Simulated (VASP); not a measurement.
Data:

```
CELL_PARAMETERS angstrom
      0.00000     3.00000     3.00000
      3.00000     0.00000     3.00000
      3.00000     3.00000     0.00000
ATOMIC_POSITIONS crystal
  Al 0.25000 0.25000 0.25000
  Al 0.75000 0.75000 0.75000
  Au 0.00000 0.00000 0.00000
```

All values below come from r2SCAN meta-GGA, VASP's PBE PAW potentials (set 64) (plane waves; VASP 6.6.1). Settings: 480 eV cut-off, 8×8×8 Γ-centred mesh, first-order Methfessel-Paxton smearing of 0.10 eV, potentials Al Au.

Stress in GPa, positive for a compressed cell; the cube axes lie along x, y and z, and the ions stay on their sites.

| strain | σxx | σyy | σzz |
|---|---|---|---|
| none | 0.06 | 0.06 | 0.06 |
| εzz = -2.0 % | 2.24 | 2.24 | 3.52 |
| εxx = +1.5 % | -1.82 | -1.55 | -1.55 |
| εxx = -0.5 %, εyy = -0.5 %, εzz = -0.5 % | 1.95 | 1.95 | 1.95 |

Task: Fit C11 and C12 to these rows, and predict the stress for εxx = -3.0 %, εyy = -3.0 %, εzz = -3.0 %.

Result: Least squares on Δσ_i = −C11 ε_i − C12 (ε_j + ε_k) over all components shown gives C11 = 156 GPa and C12 = 109 GPa, and so σxx, σyy, σzz = 11.28, 11.28, 11.28 GPa. The run gave 13.73, 13.73, 13.73 GPa; the difference holds the non-linear terms and numerical noise. The two uniaxial rows disagree strongly on C11 − C12, which in a metal is sensitive to k-mesh and smearing. Only one mesh and smearing are used here, so C11 and C12 are rough fit parameters, not converged elastic constants.

Left out are shears, moved atoms, failed runs and, from the fit, strains over 2.5 %.

The compound is AuAl2 in the fluorite structure. The cell was not relaxed at this level. The electron count is odd and the run is not spin-polarised, which forces a metal.
